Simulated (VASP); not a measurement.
Method: PBE GGA, VASP's PBE PAW potentials (set 64) (plane waves; VASP 6.6.1).

The input files of a VASP run:

POSCAR:
```
Al3Sc(111) slab
5.8081520
  1.0000000472   0.0000000000   0.0000000000
 -0.5000000236   0.8660253905   0.0000000000
  0.0000000000   0.0000000000   4.2199690315
Sc Al
4 12
Direct
  0.0000000000   0.0000000000   0.3554099797
  0.3333330000   0.6666670000   0.4534804341
  0.6666670000   0.3333330000   0.5465195659
  0.0000000000   0.0000000000   0.6445900203
  0.5014644505   0.4985355495   0.3491840491
  0.5014644505   0.0029289009   0.3491840491
  0.9970710991   0.4985355495   0.3491840491
  0.8306818071   0.1693181929   0.4496123323
  0.8306818071   0.6613646141   0.4496123323
  0.3386353859   0.1693181929   0.4496123323
  0.1693181929   0.8306818071   0.5503876677
  0.1693181929   0.3386353859   0.5503876677
  0.6613646141   0.8306818071   0.5503876677
  0.4985355495   0.5014644505   0.6508159509
  0.4985355495   0.9970710991   0.6508159509
  0.0029289009   0.5014644505   0.6508159509
```

File KPOINTS:
```
Regular mesh
0
Gamma
 6 6 1
```

INCAR:
```
SYSTEM = Al3Sc(111) slab
PREC = Normal
ENCUT = 400
EDIFF = 1E-6
NELM = 100
ALGO = Normal
LREAL = .FALSE.
LASPH = .TRUE.
ISMEAR = 1
SIGMA = 0.1
GGA = PE
LMAXMIX = 4
LWAVE = .FALSE.
LCHARG = .FALSE.
NELMIN = 4
LDIPOL = .TRUE.
IDIPOL = 3
DIPOL = 0.5 0.5 0.5
LVHAR = .TRUE.
LORBIT = 11
```

POTCAR, in this order: Sc_sv Al (PBE.64 set). Program: vasp_std. Read from the step before: WAVECAR.

Output of the run:

### OUTCAR
```
 ion  position               nearest neighbor table
   1  0.000  0.000  0.355-   9 2.87  10 2.87   8 2.87   5 2.91   7 2.91   7 2.91   5 2.91   6 2.91
                             6 2.91
   2  0.333  0.667  0.453-  11 2.89  12 2.89  13 2.89  10 2.91   8 2.91   8 2.91  10 2.91   9 2.91
                             9 2.91   6 3.07   7 3.07   5 3.07
   3  0.667  0.333  0.547-   8 2.89   9 2.89  10 2.89  13 2.91  11 2.91  11 2.91  13 2.91  12 2.91
                            12 2.91  15 3.07  16 3.07  14 3.07
   4  0.000  0.000  0.645-  12 2.87  13 2.87  11 2.87  14 2.91  16 2.91  16 2.91  14 2.91  15 2.91
                            15 2.91
   5  0.501  0.499  0.349-   6 2.88   7 2.88   1 2.91   1 2.91   6 2.93   7 2.93  10 2.97   9 2.97
                             2 3.07
   6  0.501  0.003  0.349-   5 2.88   7 2.88   1 2.91   1 2.91   5 2.93   7 2.93   8 2.97  10 2.97
                             2 3.07
   7  0.997  0.499  0.349-   6 2.88   5 2.88   1 2.91   1 2.91   6 2.93   5 2.93   8 2.97   9 2.97
                             2 3.07
   8  0.831  0.169  0.450-   9 2.86  10 2.86   1 2.87   3 2.89   2 2.91   2 2.91   9 2.95  10 2.95
                             7 2.97   6 2.97  13 3.00  12 3.00
   9  0.831  0.661  0.450-   8 2.86  10 2.86   1 2.87   3 2.89   2 2.91   2 2.91   8 2.95  10 2.95
                             5 2.97   7 2.97  13 3.00  11 3.00
  10  0.339  0.169  0.450-   9 2.86   8 2.86   1 2.87   3 2.89   2 2.91   2 2.91   9 2.95   8 2.95
                             5 2.97   6 2.97  12 3.00  11 3.00
  11  0.169  0.831  0.550-  12 2.86  13 2.86   4 2.87   2 2.89   3 2.91   3 2.91  12 2.95  13 2.95
                            16 2.97  15 2.97  10 3.00   9 3.00
  12  0.169  0.339  0.550-  11 2.86  13 2.86   4 2.87   2 2.89   3 2.91   3 2.91  11 2.95  13 2.95
                            14 2.97  16 2.97  10 3.00   8 3.00
  13  0.661  0.831  0.550-  12 2.86  11 2.86   4 2.87   2 2.89   3 2.91   3 2.91  12 2.95  11 2.95
                            14 2.97  15 2.97   9 3.00   8 3.00
  14  0.499  0.501  0.651-  15 2.88  16 2.88   4 2.91   4 2.91  15 2.93  16 2.93  13 2.97  12 2.97
                             3 3.07
  15  0.499  0.997  0.651-  14 2.88  16 2.88   4 2.91   4 2.91  14 2.93  16 2.93  11 2.97  13 2.97
                             3 3.07
  16  0.003  0.501  0.651-  15 2.88  14 2.88   4 2.91   4 2.91  15 2.93  14 2.93  11 2.97  12 2.97
                             3 3.07
  LATTYP: Found a hexagonal cell.
 ALAT       =     5.8081522744
 C/A-ratio  =     4.2199688321
 Subroutine PRICEL returns:
 Original cell was already a primitive cell.
 Subroutine GETGRP returns: Found 12 space group operations
The static configuration has the point symmetry D_3d.
The dynamic configuration has the point symmetry D_3d.
 Subroutine INISYM returns: Found 12 space group operations
 Subroutine IBZKPT returns following result:
 Found      7 irreducible k-points:

 Following reciprocal coordinates:
            Coordinates               Weight
  0.000000  0.000000  0.000000      1.000000
  0.166667 -0.000000  0.000000      6.000000
  0.333333  0.000000  0.000000      6.000000
  0.500000 -0.000000  0.000000      3.000000
  0.166667  0.166667  0.000000      6.000000
  0.333333  0.166667  0.000000     12.000000
  0.333333  0.333333  0.000000      2.000000
   k-points           NKPTS =      7   k-points in BZ     NKDIM =      7   number of bands    NBANDS=     49
   number of dos      NEDOS =    301   number of ions     NIONS =     16
   total plane-waves  NPLWV =  94080
   dimension x,y,z NGX =    28 NGY =   28 NGZ =  120
   dimension x,y,z NGXF=    56 NGYF=   56 NGZF=  240
   ions per type =               4  12
   PREC   = normal    normal or accurate (medium, high low for compatibility)
   ISTART =      1    job   : 0-new  1-cont  2-samecut
   ICHARG =      0    charge: 1-file 2-atom 10-const
   ISPIN  =      1    spin polarized calculation?
   LNONCOLLINEAR =      F non collinear calculations
   LSORBIT =      F    spin-orbit coupling
   INIWAV =      1    electr: 0-lowe 1-rand  2-diag
   ENCUT  =  400.0 eV  29.40 Ry    5.42 a.u.   9.47  9.47 39.97*2*pi/ulx,y,z
   NELM   =    100;   NELMIN=  4; NELMDL=  0     # of ELM steps
   EDIFF  = 0.1E-05   stopping-criterion for ELM
   LREAL  =      F    real-space projection
   NLSPLINE    = F    spline interpolate recip. space projectors
   LMAXMIX     =    4 max onsite mixed and CHGCAR
   VOSKOWN=      0    Vosko Wilk Nusair interpolation
   EDIFFG = 0.1E-04   stopping-criterion for IOM
...
```

### OSZICAR
```
       N       E                     dE             d eps       ncg     rms          rms(c)
DAV:   1    -0.726811786811E+02   -0.72681E+02   -0.17993E-03  1068   0.262E-01    0.639E-02
DAV:   2    -0.726810210951E+02    0.15759E-03   -0.47565E-03  1044   0.417E-01    0.679E-02
DAV:   3    -0.726807880897E+02    0.23301E-03   -0.89295E-04  1020   0.274E-01    0.904E-03
DAV:   4    -0.726807942146E+02   -0.61249E-05   -0.99314E-05  1084   0.525E-02    0.742E-03
DAV:   5    -0.726807928518E+02    0.13628E-05   -0.97375E-06   972   0.265E-02    0.196E-03
DAV:   6    -0.726807935069E+02   -0.65516E-06   -0.79439E-07   524   0.583E-03
   1 F= -.72680794E+02 E0= -.72680337E+02  d E =-.136913E-02
```

OUTCAR:
```
------------------------ aborting loop because EDIFF is reached ----------------------------------------
  FORCE on cell =-STRESS in cart. coord.  units (eV):
  Direction    XX          YY          ZZ          XY          YZ          ZX
  --------------------------------------------------------------------------------------
  Total       -5.8718061     -5.8718054      0.0719991      0.0000000      0.0000000      0.0000000
  in kB      -13.1379759    -13.1379742      0.1610957      0.0000000      0.0000000      0.0000000
  external PRESSURE =      -8.7049515 kB  Pullay stress =       0.0000000 kB
  volume of cell :      716.07
      direct lattice vectors                 reciprocal lattice vectors
     5.808152274  0.000000000  0.000000000     0.172171795  0.099403438  0.000000000
    -2.904076137  5.030007104  0.000000000     0.000000000  0.198806876  0.000000000
     0.000000000  0.000000000 24.510221570     0.000000000  0.000000000  0.040799305
 POSITION                                       TOTAL-FORCE (eV/Angst)
 -----------------------------------------------------------------------------------
      0.00000      0.00000      8.71118        -0.000000      0.000000     -0.013855
     -0.00000      3.35334     11.11491        -0.000000      0.000000      0.016846
      2.90408      1.67667     13.39532         0.000000      0.000000     -0.016846
      0.00000      0.00000     15.79904        -0.000000      0.000000      0.013855
      1.46480      2.50764      8.55858        -0.003126      0.001805     -0.002950
      2.90408      0.01473      8.55858        -0.000000     -0.003610     -0.002950
      4.34336      2.50764      8.55858         0.003126      0.001805     -0.002950
      4.33301      0.85167     11.02010        -0.004961      0.002864     -0.006795
      2.90407      3.32667     11.02010        -0.000000     -0.005729     -0.006795
      1.47513      0.85167     11.02010         0.004961      0.002864     -0.006795
     -1.42894      4.17834     13.49012         0.004961     -0.002864      0.006795
      0.00000      1.70334     13.49012        -0.000000      0.005729      0.006795
      1.42894      4.17834     13.49012        -0.004961     -0.002864      0.006795
      1.43928      2.52237     15.95164         0.003126     -0.001805      0.002950
     -0.00000      5.01527     15.95164        -0.000000      0.003610      0.002950
     -1.43928      2.52237     15.95164        -0.003126     -0.001805      0.002950
 -----------------------------------------------------------------------------------
    total drift:                                0.000000     -0.000000      0.000000
  FREE ENERGIE OF THE ION-ELECTRON SYSTEM (eV)
  ---------------------------------------------------
  free  energy   TOTEN  =       -72.6807935069 eV

  energy  without entropy=      -72.6794243763  energy(sigma->0) =      -72.68033713

 total charge

# of ion       s       p       d       tot
------------------------------------------
    1        2.190   6.129   1.158   9.477
    2        2.187   6.138   1.204   9.529
    3        2.187   6.138   1.204   9.529
    4        2.190   6.129   1.158   9.477
    5        0.445   0.327   0.000   0.773
    6        0.445   0.327   0.000   0.773
    7        0.445   0.327   0.000   0.773
    8        0.428   0.366   0.000   0.794
    9        0.428   0.366   0.000   0.794
   10        0.428   0.366   0.000   0.794
   11        0.428   0.366   0.000   0.794
   12        0.428   0.366   0.000   0.794
   13        0.428   0.366   0.000   0.794
   14        0.445   0.327   0.000   0.773
   15        0.445   0.327   0.000   0.773
   16        0.445   0.327   0.000   0.773
--------------------------------------------------
tot         13.992  28.693   4.725  47.411
```
(Selected blocks of OUTCAR.)

**OUTCAR**
```
 val. band max:        0.0991526193   @ k =   0.3333   0.0000   0.0000

 cond. band min:       0.1311560582   @ k =   0.0000   0.0000   0.0000


 Fermi energy:         0.1035411003

 k-point     1 :       0.0000    0.0000    0.0000
  band No.  band energies     occupation
      1     -48.9870      2.00000
      2     -48.9869      2.00000
      3     -48.9269      2.00000
      4     -48.9249      2.00000
      5     -27.7950      2.00000
      6     -27.7950      2.00000
      7     -27.6333      2.00000
      8     -27.6333      2.00000
      9     -27.6212      2.00000
     10     -27.6212      2.00000
     11     -27.6105      2.00000
     12     -27.5994      2.00000
     13     -27.5994      2.00000
     14     -27.5993      2.00000
     15     -27.5989      2.00000
     16     -27.5989      2.00000
     17      -9.0772      2.00000
     18      -8.1455      2.00000
     19      -6.7429      2.00000
     20      -5.2624      2.00000
     21      -4.1163      2.00000
     22      -4.1163      2.00000
     23      -3.7719      2.00000
     24      -3.7719      2.00000
     25      -3.4725      2.00000
     26      -3.0646      2.00000
     27      -3.0646      2.00000
     28      -3.0439      2.00000
     29      -2.5160      2.00000
     30      -2.4135      2.00000
     31      -2.4134      2.00000
     32      -2.0381      2.00000
     33      -1.8372      2.00000
     34      -1.8372      2.00000
     35      -1.7375      2.00000
     36      -1.1431      2.00000
     37      -1.1431      2.00000
     38      -0.9682      2.00000
     39       0.1312      0.55178
     40       0.1312      0.55162
     41       0.1718      0.09292
     42       0.1718      0.09288
     43       0.8422     -0.00000
     44       0.8731     -0.00000
     45       0.8731     -0.00000
     46       1.0063     -0.00000
     47       1.0063     -0.00000
     48       1.7764     -0.00000
     49       1.9702     -0.00000

 k-point     2 :       0.1667   -0.0000    0.0000
...
```

The cell is a thin slab with vacuum, built from Al3Sc (L1_2): (111) face.
